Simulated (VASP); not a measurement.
# InSe with r2SCAN: from relaxation to properties, part 3 of 5

What structure and properties does r2SCAN give InSe, and how near are they to the measured ones? The start is a cell from a database of measured crystal structures.

VASP 6.6.1; r2SCAN; plane waves and PAW (In_d, Se).

So far, gap on the k-mesh (eV): step 2 (relaxing cell and atoms (r2SCAN)) 0.896; step 3 (second relaxation) 0.901; step 4 (single point with fields (r2SCAN)) 0.901. The relaxed cell has a = 4.045, c = 17.339 Å (conventional setting).

The database entry behind the starting cell differs from later determinations by our own check (c about 1.7 % long), so it need not match the best structure at ambient conditions.

### 5. Bands along the symmetry lines (r2SCAN)

The mesh alone shows little of the dispersion and can miss band extrema, so KPOINTS_OPT adds a path through the symmetry points after the self-consistent cycle.

INCAR reads:

```
SYSTEM = InSe
PREC = Accurate
ENCUT = 400
EDIFF = 1E-06
NELM = 100
ISMEAR = 0
SIGMA = 0.05
LREAL = .FALSE.
ALGO = Normal
METAGGA = R2SCAN
LASPH = .TRUE.
NBANDS = 59
LORBIT = 11
LWAVE = .FALSE.
LCHARG = .FALSE.
KPAR = 4
```

POSCAR reads:

```
InSe
1.0
    4.0446722194      0.0000000000      0.0000000000
   -2.0223361096      3.5027888919      0.0000000000
    0.0000000000      0.0000000000     17.3387310529
In Se
4 4
Direct
    0.3333333333      0.6666666667      0.1692873167
    0.6666666667      0.3333333333      0.6692873167
    0.3333333333      0.6666666667      0.3307126833
    0.6666666667      0.3333333333      0.8307126833
    0.3333333333      0.6666666667      0.5966781567
    0.6666666667      0.3333333333      0.0966781567
    0.3333333333      0.6666666667      0.9033218433
    0.6666666667      0.3333333333      0.4033218433
```

KPOINTS reads:

```
Automatic mesh
0
Gamma
6 6 2
0 0 0
```

KPOINTS_OPT reads:

```
Line mode
12
Line-mode
Reciprocal
  0.00000000   0.00000000   0.00000000 GAMMA
  0.50000000   0.00000000   0.00000000 M

  0.50000000   0.00000000   0.00000000 M
  0.33333333   0.33333333   0.00000000 K

  0.33333333   0.33333333   0.00000000 K
  0.00000000   0.00000000   0.00000000 GAMMA

  0.00000000   0.00000000   0.00000000 GAMMA
  0.00000000   0.00000000   0.50000000 A

  0.00000000   0.00000000   0.50000000 A
  0.50000000   0.00000000   0.50000000 L

  0.50000000   0.00000000   0.50000000 L
  0.33333333   0.33333333   0.50000000 H

  0.33333333   0.33333333   0.50000000 H
  0.00000000   0.00000000   0.50000000 A

  0.50000000   0.00000000   0.50000000 L
  0.50000000   0.00000000   0.00000000 M

  0.33333333   0.33333333   0.00000000 K
  0.33333333   0.33333333   0.50000000 H
```

Potentials, in the order of the species: In_d and Se (PBE family, release 64).

Command:

```bash
$ mpirun -np 4 vasp_std
```

What it wrote:

```text
[... set-up lines as in an earlier step ...]
 entering main loop
       N       E                     dE             d eps       ncg     rms          rms(c)
DAV:   1     0.590848749120E+03    0.59085E+03   -0.28820E+04  1652   0.121E+03
DAV:   2    -0.572277912574E+02   -0.64808E+03   -0.61219E+03  1668   0.346E+02
DAV:   3    -0.160725692641E+03   -0.10350E+03   -0.10014E+03  1942   0.156E+02
DAV:   4    -0.167398789659E+03   -0.66731E+01   -0.66103E+01  2032   0.403E+01
DAV:   5    -0.167665893013E+03   -0.26710E+00   -0.26699E+00  2352   0.777E+00    0.124E+01
DAV:   6    -0.152851695518E+03    0.14814E+02   -0.58749E+00  2216   0.325E+01    0.687E+00
DAV:   7    -0.152919790509E+03   -0.68095E-01   -0.15150E+00  2024   0.517E+00    0.313E+00
DAV:   8    -0.152949669972E+03   -0.29879E-01   -0.77823E-02  2264   0.192E+00    0.836E-01
DAV:   9    -0.152947438600E+03    0.22314E-02   -0.20777E-02  2096   0.850E-01    0.375E-01
DAV:  10    -0.152948226000E+03   -0.78740E-03   -0.26252E-03  2253   0.273E-01    0.350E-01
DAV:  11    -0.152948546874E+03   -0.32087E-03   -0.39672E-04  2280   0.896E-02    0.220E-01
DAV:  12    -0.152948484044E+03    0.62830E-04   -0.27235E-04  1761   0.109E-01    0.148E-01
DAV:  13    -0.152948485829E+03   -0.17843E-05   -0.45207E-05  2376   0.296E-02    0.556E-02
DAV:  14    -0.152948486105E+03   -0.27664E-06   -0.20881E-06  1584   0.795E-03
   1 F= -.15294849E+03 E0= -.15294849E+03  d E =-.339142E-11
 Start KPOINTS_OPT (optional k-point list driver)
k-point batch [1-14\108]
       N       E                     dE             ncg
DAV:   1     0.324298208893E+04   -0.11390E+05     1676
DAV:   2    -0.579504323189E+04   -0.90380E+04     1652
DAV:   3    -0.731640580843E+04   -0.15214E+04     1978
DAV:   4    -0.741328737583E+04   -0.96882E+02     1960
DAV:   5    -0.741683701726E+04   -0.35496E+01     2440
DAV:   6    -0.741695019835E+04   -0.11318E+00     2672
DAV:   7    -0.741695356732E+04   -0.33690E-02     2688
DAV:   8    -0.741695364964E+04   -0.82319E-04     2576
DAV:   9    -0.741695365413E+04   -0.44931E-05     1776
DAV:  10    -0.741695365442E+04   -0.29063E-06     1216
[...]
k-point batch [99-108\108]
       N       E                     dE             ncg
DAV:   1     0.104156224241E+05   -0.19945E+05     1204
DAV:   2     0.402922829736E+04   -0.63864E+04     1180
DAV:   3     0.299506493372E+04   -0.10342E+04     1371
DAV:   4     0.293116847304E+04   -0.63896E+02     1528
DAV:   5     0.292867184220E+04   -0.24966E+01     1672
DAV:   6     0.292854204555E+04   -0.12980E+00     2056
DAV:   7     0.292854099404E+04   -0.10515E-02     1840
DAV:   8     0.292854094665E+04   -0.47384E-04     1880
DAV:   9     0.292854094448E+04   -0.21687E-05     1232
DAV:  10     0.292854094428E+04   -0.20654E-06     1040
```

Elapsed: 9.8 min, on 4 MPI ranks of Intel Xeon 6975P-C (Granite Rapids), shared host; peak memory 1.7 GiB; 32 min of CPU time.

From OUTCAR (step 5):

```text
   k-points           NKPTS =     14   k-points in BZ     NKDIM =     14   number of bands    NBANDS=     59

   NELECT =      76.0000    total number of electrons

 E-fermi :   3.5291

 k-point     1 :       0.0000    0.0000    0.0000
  band No.  band energies     occupation
    ...
     34       2.0861      2.00000
     35       2.0861      2.00000
     36       2.1666      2.00000
     37       2.1666      2.00000
     38       3.3137      2.00000
     39       4.2143      0.00000
     40       5.2043      0.00000
     41       5.8866      0.00000
     42       5.9099      0.00000
     43       7.9426      0.00000
    ...

  Total        0.0167224      0.0167224      0.0636912      0.0000000     -0.0000000      0.0000000
  in kB        0.1090673      0.1090673      0.4154088      0.0000000     -0.0000000      0.0000000
  external PRESSURE =       0.2111811 kB  Pullay stress =       0.0000000 kB

 POSITION                                       TOTAL-FORCE (eV/Angst)
 -----------------------------------------------------------------------------------
     -0.00000      2.33519      2.93523        -0.000000     -0.000000      0.005699
      2.02234      1.16760     11.60459         0.000000      0.000000      0.005699
     -0.00000      2.33519      5.73414        -0.000000     -0.000000     -0.005699
      2.02234      1.16760     14.40350         0.000000      0.000000     -0.005699
     -0.00000      2.33519     10.34564         0.000000      0.000000     -0.000802
      2.02234      1.16760      1.67628         0.000000     -0.000000     -0.000802
     -0.00000      2.33519     15.66245        -0.000000      0.000000      0.000802
      2.02234      1.16760      6.99309        -0.000000     -0.000000      0.000802
 -----------------------------------------------------------------------------------
    total drift:                               -0.000000      0.000000      0.000000

  FREE ENERGIE OF THE ION-ELECTRON SYSTEM (eV)
  ---------------------------------------------------
  free  energy   TOTEN  =      -152.9484861052 eV

  energy  without entropy=     -152.9484861052  energy(sigma->0) =     -152.94848611

[... 9 parts as in an earlier step ...]

[... 7 further parts left out ...]
```

Spin-orbit coupling is off here; with elements this heavy it splits and shifts levels by tenths of an eV or more.

This step gave:

```yaml
scf_cycles: 14
bands: 59
fermi_energy: 3.529 eV
pressure: 0.02112 GPa
least_gap_on_mesh_and_path: 0.9006 eV
least_direct_gap_on_mesh_and_path: 0.9006 eV
```

The electronic bands at the labelled points (eV, zero at the valence-band top; v1 is the highest filled band, c1 the lowest empty one):

| point | v4 | v3 | v2 | v1 | c1 | c2 | c3 | c4 |
| --- | --- | --- | --- | --- | --- | --- | --- | --- |
| Γ | -1.23 | -1.15 | -1.15 | 0.00 | 0.90 | 1.89 | 2.57 | 2.60 |
| 0.45 of the way | -1.72 | -1.58 | -0.86 | -0.43 | 2.37 | 2.50 | 2.57 | 2.95 |
| M | -2.07 | -2.07 | -1.84 | -1.37 | 1.67 | 1.69 | 2.19 | 2.31 |
| 0.55 of the way | -2.27 | -1.93 | -1.84 | -1.40 | 2.27 | 2.28 | 2.39 | 2.87 |
| K | -2.04 | -2.04 | -1.69 | -1.69 | 1.97 | 2.39 | 2.89 | 2.89 |
| 0.45 of the way | -2.26 | -1.88 | -0.85 | -0.84 | 2.64 | 2.76 | 2.90 | 3.02 |
| Γ | -1.23 | -1.15 | -1.15 | 0.00 | 0.90 | 1.89 | 2.57 | 2.60 |
| 0.45 of the way | -1.15 | -1.15 | -1.11 | -0.22 | 1.10 | 1.80 | 2.58 | 2.59 |
| A | -1.17 | -1.17 | -0.69 | -0.69 | 1.50 | 1.50 | 2.59 | 2.59 |
| 0.45 of the way | -1.63 | -1.63 | -0.60 | -0.60 | 2.38 | 2.38 | 2.79 | 2.79 |
| L | -2.13 | -2.13 | -1.60 | -1.60 | 1.88 | 1.88 | 2.02 | 2.02 |
| 0.45 of the way | -2.08 | -2.08 | -1.58 | -1.58 | 2.23 | 2.23 | 2.51 | 2.51 |
| H | -2.20 | -2.20 | -1.59 | -1.59 | 2.16 | 2.16 | 2.80 | 2.80 |
| 0.55 of the way | -1.99 | -1.99 | -0.66 | -0.66 | 2.66 | 2.66 | 3.10 | 3.10 |
| A | -1.17 | -1.17 | -0.69 | -0.69 | 1.50 | 1.50 | 2.59 | 2.59 |
| jump to L | -2.13 | -2.13 | -1.60 | -1.60 | 1.88 | 1.88 | 2.02 | 2.02 |
| 0.45 of the way | -2.12 | -2.09 | -1.76 | -1.45 | 1.72 | 1.82 | 2.07 | 2.21 |
| M | -2.07 | -2.07 | -1.84 | -1.37 | 1.67 | 1.69 | 2.19 | 2.31 |
| jump to K | -2.04 | -2.04 | -1.69 | -1.69 | 1.97 | 2.39 | 2.89 | 2.89 |
| 0.55 of the way | -2.13 | -2.13 | -1.63 | -1.63 | 2.03 | 2.30 | 2.84 | 2.84 |
| H | -2.20 | -2.20 | -1.59 | -1.59 | 2.16 | 2.16 | 2.80 | 2.80 |

Of the projections kept (In, Se), the largest for each band there; the rest of the weight can lie on other orbitals:

| point | v4 | v3 | v2 | v1 | c1 | c2 | c3 | c4 |
| --- | --- | --- | --- | --- | --- | --- | --- | --- |
| Γ | Se 0.84 | Se 0.86 | Se 0.86 | Se 0.76 | In 0.52 | Se 0.59 | In 0.68 | In 0.72 |
| M | Se 0.79 | Se 0.82 | In 0.51 | Se 0.51 | In 0.52 | In 0.66 | Se 0.51 | In 0.60 |
| K | Se 0.85 | Se 0.85 | In 0.61 | In 0.61 | In 0.58 | In 0.50 | In 0.61 | In 0.61 |
| Γ | Se 0.84 | Se 0.86 | Se 0.86 | Se 0.76 | In 0.52 | Se 0.59 | In 0.68 | In 0.72 |
| A | Se 0.86 | Se 0.86 | Se 0.70 | Se 0.70 | Se 0.56 | Se 0.56 | In 0.69 | In 0.69 |
| L | Se 0.78 | Se 0.78 | In 0.50 | In 0.50 | In 0.55 | In 0.55 | In 0.60 | In 0.60 |

The path finds the gap of the mesh within 0.02 eV, so the mesh comes close to both band edges.

### 6. Density of states (r2SCAN)

A density of states needs more k-points than a total energy; ISMEAR = -5 takes tetrahedra, and LORBIT projects the states on the PAW spheres. The mesh is finer than in the run before.

INCAR: that of step 5 with these lines changed.

```diff
@@ -5,3 +5,3 @@
 NELM = 100
-ISMEAR = 0
+ISMEAR = -5
 SIGMA = 0.05
@@ -16 +16,2 @@
 KPAR = 4
+NEDOS = 2001
```

POSCAR is that of step 5.

KPOINTS reads:

```
Automatic mesh
0
Gamma
9 9 2
0 0 0
```

Command:

```bash
$ mpirun -np 4 vasp_std
```

What it wrote:

```text
[... set-up lines as in an earlier step ...]
 entering main loop
       N       E                     dE             d eps       ncg     rms          rms(c)
DAV:   1     0.586232775795E+03    0.58623E+03   -0.28953E+04  2832   0.121E+03
DAV:   2    -0.572728848405E+02   -0.64351E+03   -0.60852E+03  2840   0.345E+02
DAV:   3    -0.160630903394E+03   -0.10336E+03   -0.99951E+02  3326   0.155E+02
DAV:   4    -0.167408473415E+03   -0.67776E+01   -0.67111E+01  3528   0.405E+01
DAV:   5    -0.167672828428E+03   -0.26436E+00   -0.26424E+00  3936   0.770E+00    0.124E+01
DAV:   6    -0.152860786233E+03    0.14812E+02   -0.58522E+00  3808   0.325E+01    0.687E+00
DAV:   7    -0.152928818456E+03   -0.68032E-01   -0.15216E+00  3440   0.517E+00    0.313E+00
DAV:   8    -0.152958451300E+03   -0.29633E-01   -0.77989E-02  3872   0.192E+00    0.838E-01
DAV:   9    -0.152956147250E+03    0.23040E-02   -0.21233E-02  3616   0.855E-01    0.378E-01
DAV:  10    -0.152956945724E+03   -0.79847E-03   -0.26407E-03  3832   0.273E-01    0.352E-01
DAV:  11    -0.152957268727E+03   -0.32300E-03   -0.40960E-04  3896   0.895E-02    0.217E-01
DAV:  12    -0.152957198582E+03    0.70145E-04   -0.28128E-04  3026   0.111E-01    0.152E-01
DAV:  13    -0.152957200887E+03   -0.23057E-05   -0.47970E-05  4069   0.308E-02    0.552E-02
DAV:  14    -0.152957201234E+03   -0.34674E-06   -0.24358E-06  2765   0.821E-03
   1 F= -.15295720E+03 E0= -.15295720E+03  d E =0.000000E+00
```

It took 2.5 min on 4 MPI ranks; peak memory 1.6 GiB; 8.1 min of CPU time.

From OUTCAR (step 6):

```text
   k-points           NKPTS =     24   k-points in BZ     NKDIM =     24   number of bands    NBANDS=     59

   NELECT =      76.0000    total number of electrons

 E-fermi :   3.3251

 k-point     1 :       0.0000    0.0000    0.0000
  band No.  band energies     occupation
    ...
     34       2.0844      2.00000
     35       2.0844      2.00000
     36       2.1648      2.00000
     37       2.1648      2.00000
     38       3.3125      2.00000
     39       4.2134      0.00000
     40       5.2032      0.00000
     41       5.8856      0.00000
     42       5.9089      0.00000
     43       7.9423      0.00000
    ...

  Total       -0.0215267     -0.0215267      0.0756306     -0.0000000      0.0000000     -0.0000000
  in kB       -0.1404021     -0.1404021      0.4932803     -0.0000000      0.0000000     -0.0000000
  external PRESSURE =       0.0708254 kB  Pullay stress =       0.0000000 kB

 POSITION                                       TOTAL-FORCE (eV/Angst)
 -----------------------------------------------------------------------------------
     -0.00000      2.33519      2.93523        -0.000000      0.000000      0.006286
      2.02234      1.16760     11.60459         0.000000      0.000000      0.006286
     -0.00000      2.33519      5.73414        -0.000000     -0.000000     -0.006286
      2.02234      1.16760     14.40350         0.000000     -0.000000     -0.006286
     -0.00000      2.33519     10.34564         0.000000      0.000000     -0.001034
      2.02234      1.16760      1.67628         0.000000      0.000000     -0.001034
     -0.00000      2.33519     15.66245         0.000000     -0.000000      0.001034
      2.02234      1.16760      6.99309        -0.000000     -0.000000      0.001034
 -----------------------------------------------------------------------------------
    total drift:                               -0.000000      0.000000      0.000000

  FREE ENERGIE OF THE ION-ELECTRON SYSTEM (eV)
  ---------------------------------------------------
  free  energy   TOTEN  =      -152.9572012342 eV

  energy  without entropy=     -152.9572012342  energy(sigma->0) =     -152.95720123

[... 7 parts as in an earlier step ...]

[... 9 further parts left out ...]
```

Numbers from this step:

```
irreducible k-points           : 24
free energy (TOTEN)            : -152.9572 eV
Fermi energy                   : 3.325 eV
pressure                       : 0.007083 GPa
gap on the k-mesh              : 0.9009 eV
least direct gap on the k-mesh : 0.9009 eV
```

The density of states has structure finer than the step of the table below, so its rows give means over 1 eV, whole bins alone (the curve runs from -12.0 to 4.32 eV). Peaks (eV: height): total -6.2: 11.7, -5.9: 10.7, -2.1: 13.7, 2.4: 10.3; Se p -5.4: 1.88, -3.4: 2.70, -2.1: 6.18, 2.4: 2.13; In p -3.4: 1.11, -2.5: 1.12, -2.1: 1.22, 4.1: 2.10; In s -6.2: 5.13, -5.9: 4.13, -5.4: 2.14, 2.5: 2.13; Se s -5.9: 0.817, -4.0: 0.120, 2.4: 0.249, 4.1: 0.260.

States under -12.0 eV and over 4.3 eV are left out. Table of density of states by energy, zero at the valence-band top; means over each step; values in states/eV/cell:

| energy (eV) | total | Se p | In p | In s | Se s | Se d |
| --- | --- | --- | --- | --- | --- | --- |
| -7 | 0 | 0 | 0 | 0 | 0 | 0 |
| -6 | 4.23 | 0.557 | 0.0872 | 1.71 | 0.176 | 0.0143 |
| -5 | 2.67 | 0.680 | 0.112 | 0.742 | 0.0600 | 0.0129 |
| -4 | 1.97 | 0.565 | 0.138 | 0.304 | 0.0749 | 0.00455 |
| -3 | 6.61 | 2.43 | 0.779 | 0.118 | 0.0440 | 0.0163 |
| -2 | 8.65 | 3.79 | 0.877 | 0.115 | 0.0463 | 0.0220 |
| -1 | 3.61 | 1.33 | 0.568 | 0.154 | 0.0105 | 0.00430 |
| 0 | 0.313 | 0.133 | 0.0387 | 0.00945 | 0.00145 | 9.7e-5 |
| 1 | 0.0226 | 0.00496 | 3.3e-4 | 0.00585 | 0.00248 | 4.7e-5 |
| 2 | 4.28 | 0.820 | 0.298 | 0.714 | 0.117 | 0.0622 |
| 3 | 3.72 | 0.694 | 0.347 | 0.790 | 0.0832 | 0.0736 |

The gap on this mesh is 0.90 eV. In the top eV of the valence band the largest shares in the PAW spheres are Se p 38 % and In p 15 %; in the lowest eV of the conduction band, Se p 18 %, In s 17 % and In p 6 %. The rest lies in smaller channels or between the spheres.

(Continued in part 4 of 5.)

[Lines on the potential files, build, host, timing and source positions are cut from VASP's logs without a mark.]

[Logs are printed without paths, hosts, clocks, repeated set-up lines and the standing remarks that a program may print on its own settings, such as how far it seeks lower states.]

[Hosts, paths, dates, database ids (printed as entryN), source tags and the programs' standing remarks are cut or masked in the printed files.]

[A measured line is paired with the nearest computed mode of its activity, which favours agreement.]

[In band tables of VASP the shares of atoms and orbitals are scaled to a sum of 1 inside the atoms' spheres.]
